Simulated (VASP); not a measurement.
# Na2Ti2Sb2O (P1) in VASP: single point with r2SCAN

Aim: the single point of Na2Ti2Sb2O with r2SCAN.

All numbers are computed with VASP 6.6.1; they aren't measurements. Logs are shortened: lines on timing, memory, paths and dates and some standing lists are left out, and cuts for length are marked.

## (1) The cell of the first run

The typed cell holds 7 atoms: a = 4.227 Å, b = 4.068 Å, c = 8.712 Å, α = 75.68°, β = 74.84°, γ = 88.33°.

## (2) Single point, r2SCAN

POSCAR reads:

```
Na2Ti2Sb2O
1.0
    0.0604690000      4.2268110000     -0.0265650000
    4.0673090000      0.0604690000     -0.0146270000
    2.0930510000      2.1966030000     -8.1662250000
Sb Na Ti O
2 2 2 1
Direct
    0.1282190000      0.1056050000      0.7409350000
    0.8627790000      0.9186350000      0.2258440000
    0.3297320000      0.3006120000      0.3537690000
    0.6319460000      0.6916770000      0.6215790000
    0.5005020000      0.0142240000      0.9848210000
    0.9926170000      0.5185330000      0.9821860000
    0.4444700000      0.4589740000      0.0318010000
```

INCAR.step1 reads:

```
PREC = Accurate
ENCUT = 520
ISMEAR = -1
SIGMA = 0.1
LREAL = False
LASPH = True
NELM = 100
NBANDS = 36
GGA = PE
ALGO = Normal
EDIFF = 1E-4
LWAVE = True
LCHARG = False
```

INCAR.step2 reads:

```
PREC = Accurate
ENCUT = 520
EDIFF = 1E-7
ISMEAR = -1
SIGMA = 0.1
LREAL = False
LASPH = True
NELM = 100
ALGO = Normal
ISIF = 2
LWAVE = False
LCHARG = False
METAGGA = R2SCAN
LMIXTAU = True
NBANDS = 36
ISTART = 1
```

KPOINTS reads:

```
Automatic mesh
0
Gamma
  5 5 3
  0 0.5 0.5
```

Potentials or basis: VASP PAW PBE potentials, release 64 (Sb, Na_pv, Ti_sv, O).

Run with:

```
> cat potpaw_PBE.64/Sb/POTCAR potpaw_PBE.64/Na_pv/POTCAR potpaw_PBE.64/Ti_sv/POTCAR potpaw_PBE.64/O/POTCAR > POTCAR
> cp INCAR.step1 INCAR
> mpirun -np 1 vasp_std > vasp.out
> cp INCAR.step2 INCAR
> mpirun -np 1 vasp_std > vasp.out
```

OUTCAR:

```text
PREC = Accurate
   ENCUT = 520
   EDIFF = 1E-7
   ISMEAR = -1
   LREAL = False
   LASPH = True
   NELM = 100
   ISIF = 2
   METAGGA = R2SCAN
   ISTART = 1

 ion  position               nearest neighbor table
   1  0.128  0.106  0.741-   6 2.72   4 2.82   5 2.90   5 2.91   6 2.94   4 3.04   3 3.15   4 3.25
                             4 3.28
   2  0.863  0.919  0.226-   6 2.77   3 2.84   5 2.85   6 2.92   5 2.92   3 3.12   3 3.20   4 3.23

   3  0.330  0.301  0.354-   2 2.84   2 3.12   1 3.15   2 3.20
   4  0.632  0.692  0.622-   1 2.82   1 3.04   2 3.23   1 3.25   1 3.28
   5  0.501  0.014  0.985-   7 1.95   7 2.20   6 2.85   2 2.85   1 2.90   1 2.91   2 2.92
   6  0.993  0.519  0.982-   7 2.06   7 2.25   1 2.72   2 2.77   5 2.85   2 2.92   1 2.94
   7  0.444  0.459  0.032-   5 1.95   6 2.06   5 2.20   6 2.25

  LATTYP: Found a triclinic cell.
 ALAT       =     4.0677847719
 B/A-ratio  =     1.4630950868
 C/A-ratio  =     2.1219793458
 COS(alpha) =     0.0004139576
 COS(beta)  =     0.2353441661
 COS(gamma) =     0.7042150425

  Lattice vectors:

 A1 = (  -4.0673090000,  -0.0604690000,   0.0146270000)
 A2 = (  -4.1277780000,  -4.2872800000,   0.0411920000)
 A3 = (  -2.0325820000,   2.0302080000,   8.1396600000)

Analysis of symmetry for initial positions (statically):
=====================================================================
 Subroutine PRICEL returns:
 Original cell was already a primitive cell.

 Routine SETGRP: Setting up the symmetry group for a
 triclinic supercell.

 Subroutine GETGRP returns: Found  1 space group operations
 (whereof  1 operations were pure point group operations)
 out of a pool of  2 trial point group operations.

The static configuration has the point symmetry C_1 .

Analysis of symmetry for dynamics (positions and initial velocities):
=====================================================================
 Subroutine PRICEL returns:
 Original cell was already a primitive cell.

 Routine SETGRP: Setting up the symmetry group for a
 triclinic supercell.

 Subroutine GETGRP returns: Found  1 space group operations
 (whereof  1 operations were pure point group operations)
 out of a pool of  2 trial point group operations.

The dynamic configuration has the point symmetry C_1 .

 Subroutine INISYM returns: Found  1 space group operations
 (whereof  1 operations are pure point group operations),
 and found     1 'primitive' translations

----------------------------------------------------------------------------------------

                                     Primitive cell

  volume of cell :     140.0004

  direct lattice vectors                    reciprocal lattice vectors
     0.060469000  4.226811000 -0.026565000    -0.003297661  0.237027552  0.062911965
     4.067309000  0.060469000 -0.014627000     0.246133181 -0.003130003  0.062243439
     2.093051000  2.196603000 -8.166225000    -0.000430136 -0.000765452 -0.122771745

  length of vectors
     4.227326984  4.067784772  8.711667922     0.245256702  0.253900739  0.122774884

  position of ions in fractional coordinates (direct lattice)
     0.128219000  0.105605000  0.740935000
     0.862779000  0.918635000  0.225844000
     0.329732000  0.300612000  0.353769000
     0.631946000  0.691677000  0.621579000
     0.500502000  0.014224000  0.984821000
     0.992617000  0.518533000  0.982186000
     0.444470000  0.458974000  0.031801000

  ion indices of the primitive-cell ions
   primitive index   ion index
                 1           1
                 2           2
                 3           3
                 4           4
                 5           5
                 6           6
                 7           7

----------------------------------------------------------------------------------------

 KPOINTS: Automatic mesh

Automatic generation of k-mesh.
 Grid dimensions read from file:
 generate k-points for:    5    5    3

 Generating k-lattice:

  Cartesian coordinates                     Fractional coordinates (reciprocal lattice)
    -0.000659532  0.047405510  0.012582393     0.200000000 -0.000000000 -0.000000000
     0.049226636 -0.000626001  0.012448688    -0.000000000  0.200000000  0.000000000
    -0.000143379 -0.000255151 -0.040923915     0.000000000  0.000000000  0.333333333

  Length of vectors
     0.049051340  0.050780148  0.040924961

  Shift w.r.t. Gamma in fractional coordinates (k-lattice)
     0.000000000  0.500000000  0.500000000

 Subroutine IBZKPT returns following result:
 ===========================================

 Found     38 irreducible k-points:

 Following reciprocal coordinates:
            Coordinates               Weight
  0.000000  0.100000  0.166667      2.000000
  0.200000  0.100000  0.166667      2.000000
  0.400000  0.100000  0.166667      2.000000
 -0.400000  0.100000  0.166667      2.000000
 -0.200000  0.100000  0.166667      2.000000
  0.000000  0.300000  0.166667      2.000000
[... 16 lines left out ...]
  0.400000 -0.100000  0.166667      2.000000
 -0.400000 -0.100000  0.166667      2.000000
 [... further k-points ...]
   k-points           NKPTS =     38   k-points in BZ     NKDIM =     38   number of bands    NBANDS=     36
   number of dos      NEDOS =    301   number of ions     NIONS =      7
   total plane-waves  NPLWV =  67200
   dimension x,y,z NGX =    32 NGY =   30 NGZ =   70
   dimension x,y,z NGXF=    64 NGYF=   60 NGZF=  140
   ions per type =               2   2   2   1
   NGX,Y,Z   is equivalent  to a cutoff of  12.58, 12.26, 13.36 a.u.
   NGXF,Y,Z  is equivalent  to a cutoff of  25.17, 24.52, 26.72 a.u.
 SYSTEM =  unknown system
   PREC   = accura    normal or accurate (medium, high low for compatibility)
   ISTART =      1    job   : 0-new  1-cont  2-samecut
   ICHARG =      0    charge: 1-file 2-atom 10-const
   ISPIN  =      1    spin polarized calculation?
   LNONCOLLINEAR =      F non collinear calculations
   LSORBIT =      F    spin-orbit coupling
   LASPH  =      T    aspherical Exc in radial PAW
   ENCUT  =  520.0 eV  38.22 Ry    6.18 a.u.   7.86  7.56 16.20*2*pi/ulx,y,z
   NELM   =    100;   NELMIN=  2; NELMDL=  0     # of ELM steps
   EDIFF  = 0.1E-06   stopping-criterion for ELM
   LREAL  =      F    real-space projection
   EDIFFG = 0.1E-05   stopping-criterion for IOM
   NSW    =      0    number of steps for IOM
   IBRION =     -1    ionic relax: 0-MD 1-quasi-New 2-CG
   NFREE  =      0    steps in history (QN), initial steepest desc. (CG)
   ISIF   =      2    stress and relaxation
   ISYM   =      2    0-nonsym 1-usesym 2-fastsym
   POTIM  = 0.5000    time-step for ionic-motion
   TEBEG  =    0.0;   TEEND  =   0.0 temperature during run
   PSTRESS=    0.0 pullay stress
   NELECT =      54.0000    total number of electrons
   NUPDOWN=      -1.0000    fix difference up-down
   EMIN   =  10.00;   EMAX   =-10.00  energy-range for DOS
   EFERMI =   0.00;   METHOD = LEGACY
   ISMEAR =    -1;   SIGMA  =   0.10  broadening in eV -4-tet -1-fermi 0-gaus
   EFERMI_NEDOS =   21; number of points for ismear=-14 and -15
   IALGO  =     38    algorithm
   IMIX   =      4    mixing-type and parameters
     AMIX     =   0.40;   BMIX     =  1.00
     AMIX_MAG =   1.60;   BMIX_MAG =  1.00
  volume/ion in A,a.u.               =      20.00       134.97
  Fermi-wavevector in a.u.,A,eV,Ry     =   1.191689  2.251966 19.321950  1.420123
  Thomas-Fermi vector in A             =   2.327745
   LORBIT       =      0    0 simple, 1 ext, 2 COOP (PROOUT), +10 PAW based schemes
   METAGGA = R2SCAN    functional components
   LHFCALC =     F    Hartree Fock is set to
   AEXX    =    0.0000 exact exchange contribution
   IVDW    =     0    specifies the selected vdW correction
   LEPSILON=     F    determine dielectric tensor
   LRPA    =     F    only Hartree local field effects (RPA)
 non-spin polarized calculation
  energy-cutoff  :      520.00
  volume of cell :      140.00
 maximum number of plane-waves:      3799
   NGX = 15   NGY = 15   NGZ = 33

 number of electron      53.9999993 magnetization

 Free energy of the ion-electron system (eV)
  ---------------------------------------------------
  ext. energy  EPLUGINS =         0.00000000
  ---------------------------------------------------
  free energy    TOTEN  =       -98.37572916 eV

  energy without entropy =      -98.26623267  energy(sigma->0) =      -98.32098091

 E-fermi :   6.1153     XC(G=0): -10.2708

 val. band max:        6.0711182944   @ k =   0.0000  -0.1000   0.1667
 cond. band min:       6.1456923937   @ k =   0.2000  -0.1000   0.1667
 fundamental gap:      0.0745740993
 Fermi energy:         6.1152895239

 k-point     1 :       0.0000    0.1000    0.1667
  band No.  band energies     occupation
      1     -53.8017      2.00000
      2     -53.6838      2.00000
      3     -29.2069      2.00000
      4     -29.1116      2.00000
      5     -29.0870      2.00000
      6     -29.0249      2.00000
[... 28 lines left out ...]
     35       8.9722      0.00000
     36       9.0889      0.00000

 k-point     2 :       0.2000    0.1000    0.1667
  band No.  band energies     occupation
      1     -53.7978      2.00000
      2     -53.6875      2.00000
      3     -29.2154      2.00000
      4     -29.1047      2.00000
      5     -29.0532      2.00000
      6     -29.0305      2.00000
[... 28 lines left out ...]
     35       8.8948      0.00000
     36       9.1416      0.00000

 k-point     3 :       0.4000    0.1000    0.1667
  band No.  band energies     occupation
      1     -53.7892      2.00000
      2     -53.6957      2.00000
      3     -29.2017      2.00000
      4     -29.0872      2.00000
      5     -29.0472      2.00000
      6     -28.9973      2.00000
[... 28 lines left out ...]
     35       9.0365      0.00000
     36       9.4153      0.00000

 k-point     4 :      -0.4000    0.1000    0.1667
  band No.  band energies     occupation
      1     -53.7882      2.00000
      2     -53.6968      2.00000
      3     -29.1916      2.00000
      4     -29.0857      2.00000
      5     -29.0493      2.00000
      6     -28.9948      2.00000
[... 28 lines left out ...]
     35       8.7983      0.00000
     36       9.5836      0.00000

 k-point     5 :      -0.2000    0.1000    0.1667
  band No.  band energies     occupation
      1     -53.7964      2.00000
      2     -53.6890      2.00000
      3     -29.1949      2.00000
      4     -29.1039      2.00000
      5     -29.0595      2.00000
      6     -29.0323      2.00000
[... 655 lines left out ...]
 k-point    22 :       0.2000   -0.1000    0.1667
  band No.  band energies     occupation
      1     -53.7964      2.00000
      2     -53.6890      2.00000
      3     -29.1949      2.00000
      4     -29.1039      2.00000
      5     -29.0595      2.00000
      6     -29.0323      2.00000
[... 28 lines left out ...]
     35       8.9434      0.00000
     36       9.2282      0.00000

 k-point    23 :       0.4000   -0.1000    0.1667
  band No.  band energies     occupation
      1     -53.7882      2.00000
      2     -53.6968      2.00000
      3     -29.1916      2.00000
      4     -29.0857      2.00000
      5     -29.0492      2.00000
      6     -28.9948      2.00000
[... 28 lines left out ...]
     35       9.0275      0.00000
     36       9.3560      0.00000

 k-point    24 :      -0.4000   -0.1000    0.1667
  band No.  band energies     occupation
      1     -53.7892      2.00000
      2     -53.6957      2.00000
      3     -29.2017      2.00000
      4     -29.0872      2.00000
      5     -29.0472      2.00000
      6     -28.9973      2.00000
[... 28 lines left out ...]
     35       8.7050      0.00000
     36       9.6700      0.00000

 [... further k-points ...]
[... 5 lines left out ...]
  --------------------------------------------------------------------------------------
  -------------------------------------------------------------------------------------
  Total        2.4745633      1.7035189      1.3539183     -1.7313790      0.5605238      1.4022333
  in kB       28.3191337     19.4952291     15.4943674    -19.8140625      6.4146864     16.0472894
  external PRESSURE =      21.1029101 kB  Pullay stress =       0.0000000 kB

 VOLUME and BASIS-vectors are now :
 -----------------------------------------------------------------------------
  energy-cutoff  :      520.00
  volume of cell :      140.00
      direct lattice vectors                 reciprocal lattice vectors
     0.060469000  4.226811000 -0.026565000    -0.003297661  0.237027552  0.062911965
     4.067309000  0.060469000 -0.014627000     0.246133181 -0.003130003  0.062243439
     2.093051000  2.196603000 -8.166225000    -0.000430136 -0.000765452 -0.122771745

 POSITION                                       TOTAL-FORCE (eV/Angst)
 -----------------------------------------------------------------------------------
      1.98810      2.17588     -6.05559         0.909898     -0.727159     -0.140153
      4.26125      4.19844     -1.88065        -1.212064      0.275048     -0.463356
      1.98308      2.18898     -2.90211         0.504055     -0.477469      0.229285
      4.15247      4.07830     -5.10286        -0.341193      0.657166      0.283478
      2.14940      4.27965     -8.05577        -0.719634     -0.532251     -0.693609
      4.22482      6.38443     -8.05471        -0.435302     -0.090822     -0.850028
      1.96023      1.97630     -0.27821         1.294240      0.895487      1.634384
 -----------------------------------------------------------------------------------
    total drift:                                0.014648     -0.027045     -0.007201

  FREE ENERGIE OF THE ION-ELECTRON SYSTEM (eV)
  ---------------------------------------------------
  free  energy   TOTEN  =       -98.3757291563 eV

  energy  without entropy=      -98.2662326717  energy(sigma->0) =      -98.32098091
```

Run time: 10 min. Hardware: 1 thread of Intel Xeon Platinum 8259CL at 2.50GHz (Skylake/Cascade Lake), shared host; peak memory 0.38 GiB.

Results:

```
Free energy            : -98.3757 eV
Pressure               : 2.1 GPa
Largest force          : 2.269 eV/Å
Band gap on the k mesh : zero (bands 27 and 28 overlap by 0.37 eV)
```

Forces in eV/Å, atoms in the order of the input:
```
Sb   0.910 -0.727 -0.140
Sb  -1.212  0.275 -0.463
Na   0.504 -0.477  0.229
Na  -0.341  0.657  0.283
Ti  -0.720 -0.532 -0.694
Ti  -0.435 -0.091 -0.850
O    1.294  0.895  1.634
```

Caveat: the PAW data sets were made with another functional, which shifts forces and pressure a little; spin-orbit coupling is left out, which moves the levels of the heavy elements.
